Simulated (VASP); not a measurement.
# TiCl₃F: screened Coulomb integrals of an active space by constrained RPA

TiCl₃F, molecule in box, 5 atoms in the cell. PBE, constrained RPA for the effective Coulomb interaction; PAW potentials F_GW, Ti_sv_GW, Cl_GW (PBE set).

Room added around the molecule (Å): 8; Target states: HOMO-2 to LUMO+1; Empty bands asked for: 413; Cutoff of the response function (eV): 80.

## Input

INCAR.step1:
```
  ALGO = Normal
  EDIFF = 1E-7
  ENCUT = 490
  GGA = PE
  ISMEAR = -1
  LASPH = True
  LCHARG = False
  LWAVE = True
  NELM = 150
  PREC = Accurate
  SIGMA = 0.02
```

INCAR.step2, as INCAR.step1 but for:
```
- NELM = 150
+ LOPTICS = True
+ NBANDS = 433
+ NELM = 40
+ NELMIN = 12
```

INCAR.step3:
```
SYSTEM = TiCl3F
  ENCUT = 490
  PREC = Accurate
  ISMEAR = -1
  SIGMA = 0.02
  LASPH = .True.
  GGA = PE
  ALGO = CRPA
  NBANDS = 436
  ENCUTGW = 80
  PRECFOCK = Fast
  LOCALIZED_BASIS = BLOCH
  LWAVE = .False.
  LCHARG = .False.
  NCRPA_BANDS = 18 19 20 21 22
  NTARGET_STATES = 18 19 20 21 22
```

KPOINTS:
```
k-points
0
Gamma
  1 1 1
```

POSCAR:
```
TiCl3F
1.0
   10.8300000000      0.0000000000      0.0000000000
    0.0000000000     11.4200000000      0.0000000000
    0.0000000000      0.0000000000     11.1100000000
F Ti Cl
1 1 3
Direct
    0.3962465300      0.4838397600      0.6401800200
    0.4850738700      0.4787346900      0.5107470800
    0.6305309300      0.3504772300      0.5333663400
    0.3694690700      0.4298642800      0.3598199800
    0.5654155100      0.6495227700      0.4784338500
```

Commands (each step's output is kept before the next begins):
```
cat potpaw_PBE.64/F_GW/POTCAR potpaw_PBE.64/Ti_sv_GW/POTCAR potpaw_PBE.64/Cl_GW/POTCAR > POTCAR
cp INCAR.step1 INCAR
mpirun -np 4 vasp_std > vasp.out
cp INCAR.step2 INCAR
mpirun -np 4 vasp_std > vasp.out
cp INCAR.step3 INCAR
mpirun -np 4 vasp_std > vasp.out
```

## Result

- Screened Coulomb integral, mean over all pairs of target states (eV): 6.04
- Bare Coulomb integral, mean over all pairs (eV): 8.10

Target levels:

| Band | Energy (eV) | Occupation |
|---|---|---|
| 18 | -7.93 | 1.00 |
| 19 | -7.92 | 1.00 |
| 20 | -7.66 | 1.00 |
| 21 | -3.81 | 0.00 |
| 22 | -3.81 | 0.00 |

Screened density-density integrals (eV):

| Band | 18 | 19 | 20 | 21 | 22 |
|---|---|---|---|---|---|
| 18 | 6.42 | 5.55 | 5.79 | 5.74 | 5.71 |
| 19 | 5.55 | 6.43 | 5.80 | 5.71 | 5.74 |
| 20 | 5.79 | 5.80 | 6.23 | 5.75 | 5.75 |
| 21 | 5.74 | 5.71 | 5.75 | 7.68 | 6.71 |
| 22 | 5.71 | 5.74 | 5.75 | 6.71 | 7.66 |

Screened exchange integrals (eV):

| Band | 18 | 19 | 20 | 21 | 22 |
|---|---|---|---|---|---|
| 18 | 6.42 | 0.43 | 0.41 | 0.12 | 0.14 |
| 19 | 0.43 | 6.43 | 0.40 | 0.14 | 0.12 |
| 20 | 0.41 | 0.40 | 6.23 | 0.17 | 0.18 |
| 21 | 0.12 | 0.14 | 0.17 | 7.68 | 0.48 |
| 22 | 0.14 | 0.12 | 0.18 | 0.48 | 7.66 |

Bare density-density integrals (eV):

| Band | 18 | 19 | 20 | 21 | 22 |
|---|---|---|---|---|---|
| 18 | 8.24 | 6.51 | 7.20 | 6.81 | 6.72 |
| 19 | 6.51 | 8.25 | 7.21 | 6.73 | 6.81 |
| 20 | 7.20 | 7.21 | 7.84 | 6.61 | 6.61 |
| 21 | 6.81 | 6.73 | 6.61 | 14.46 | 13.38 |
| 22 | 6.72 | 6.81 | 6.61 | 13.38 | 14.44 |

Limits: bands 18 and 19 have equal energies; bands 21 and 22 have equal energies, and equal levels are mixed arbitrarily, so single integrals with them aren't fixed.

VASP 6.6.1 took 234 s on 4 cores (Intel Xeon 6975P-C (Granite Rapids)), a shared host.
